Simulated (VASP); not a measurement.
These are PBE GGA, VASP's PBE PAW potentials (set 64) (plane waves; VASP) values and carry that method's errors.

VASP input:

File KPOINTS:
```
k-points along high-symmetry lines
12
Line-mode
Reciprocal
  0.000000   0.000000   0.000000 ! GAMMA
 -0.500000  -0.500000  -0.500000 ! T

 -0.500000  -0.500000  -0.500000 ! T
 -0.239794  -0.760206  -0.500000 ! H_2

  0.239793  -0.500000  -0.239793 ! H_0
 -0.000000  -0.500000  -0.000000 ! L

 -0.000000  -0.500000  -0.000000 ! L
  0.000000   0.000000   0.000000 ! GAMMA

  0.000000   0.000000   0.000000 ! GAMMA
  0.369897  -0.369897   0.000000 ! S_0

 -0.000000  -0.630103  -0.369897 ! S_2
  0.000000  -0.500000  -0.500000 ! F

  0.000000  -0.500000  -0.500000 ! F
  0.000000   0.000000   0.000000 ! GAMMA
```

**INCAR**
```
ALGO = Normal
EDIFF = 1E-7
ENCUT = 520
GGA = PE
ICHARG = 11
ISMEAR = 0
LASPH = T
LCHARG = F
LMAXMIX = 4
LORBIT = 11
LREAL = F
LWAVE = F
NELM = 100
PREC = Accurate
SIGMA = 0.05
SYSTEM = Sb
```

File POSCAR:
```
Sb
8.0436230
  0.5000000260  -0.2726306301  -0.0002140241
  0.5000000260   0.2726306301  -0.0002140241
  0.3515368958   0.0000000000   0.4480505734
Sb
2
Cartesian
  0.3148396612  -0.0000000000   0.1042733788
  1.0366972866  -0.0000000000   0.3433491464
```

POTCAR, in this order: Sb (PBE.64 set). Program: vasp_std. Read from the step before: CHGCAR.

The run wrote:

OSZICAR:
```
       N       E                     dE             d eps       ncg     rms          rms(c)
DAV:   1     0.430395973975E+02    0.43040E+02   -0.36929E+03  1512   0.861E+02
DAV:   2    -0.437783547667E+01   -0.47417E+02   -0.46364E+02  2100   0.122E+02
DAV:   3    -0.635656165015E+01   -0.19787E+01   -0.18686E+01  1945   0.297E+01
DAV:   4    -0.637949453652E+01   -0.22933E-01   -0.22917E-01  1878   0.325E+00
DAV:   5    -0.637966718066E+01   -0.17264E-03   -0.17264E-03  1791   0.316E-01
DAV:   6    -0.637966963983E+01   -0.24592E-05   -0.24586E-05  1829   0.331E-02
DAV:   7    -0.637966969225E+01   -0.52418E-07   -0.53018E-07  1902   0.419E-03
   1 F= -.63796697E+01 E0= -.63791155E+01  d E =-.110836E-02
```

**OUTCAR**
```
 val. band max:        6.4254125256   @ k =   0.0000  -0.5000   0.0000

 cond. band min:       6.4979008984   @ k =  -0.4527  -0.5473  -0.5000



 k-point     1 :       0.0000    0.0000    0.0000
  band No.  band energies     occupation
      1      -5.6852      2.00000
      2       1.6061      2.00000
      3       4.7520      2.00000
      4       4.9306      2.00000
      5       4.9306      2.00000
      6       8.6436      0.00000
      7       9.2540      0.00000
      8       9.2540      0.00000
      9      11.7866      0.00000

 k-point     2 :      -0.0455   -0.0455   -0.0455
  band No.  band energies     occupation
      1      -5.6676      2.00000
      2       1.5052      2.00000
      3       4.8205      2.00000
      4       4.9348      2.00000
      5       4.9348      2.00000
      6       8.6288      0.00000
      7       9.1874      0.00000
      8       9.1874      0.00000
      9      11.8119      0.00000

 k-point     3 :      -0.0909   -0.0909   -0.0909
  band No.  band energies     occupation
      1      -5.6149      2.00000
      2       1.2325      2.00000
      3       4.9476      2.00000
      4       4.9476      2.00000
      5       4.9957      2.00000
      6       8.5856      0.00000
      7       9.0033      0.00000
      8       9.0033      0.00000
      9      11.6997      0.00000

 k-point     4 :      -0.1364   -0.1364   -0.1364
  band No.  band energies     occupation
      1      -5.5280      2.00000
      2       0.8479      2.00000
      3       4.9698      2.00000
      4       4.9698      2.00000
      5       5.2172      2.00000
      6       8.5159      0.00000
      7       8.7378      0.00000
      8       8.7378      0.00000
      9      11.5597      0.00000

 k-point     5 :      -0.1818   -0.1818   -0.1818
  band No.  band energies     occupation
      1      -5.4081      2.00000
      2       0.4032      2.00000
      3       5.0025      2.00000
      4       5.0025      2.00000
...
```

The density is held fixed in this step, so its total energy and stress have no physical meaning. The band edges that OUTCAR prints are only the highest filled and lowest empty states on this path, not the edges of a gap: Sb comes out metallic here. Unless said otherwise, spin-orbit coupling is left out, though it shifts the bands of the heavy elements here.

The compound is Sb in the a7 structure. It was relaxed first, which changed the volume by +5 %.
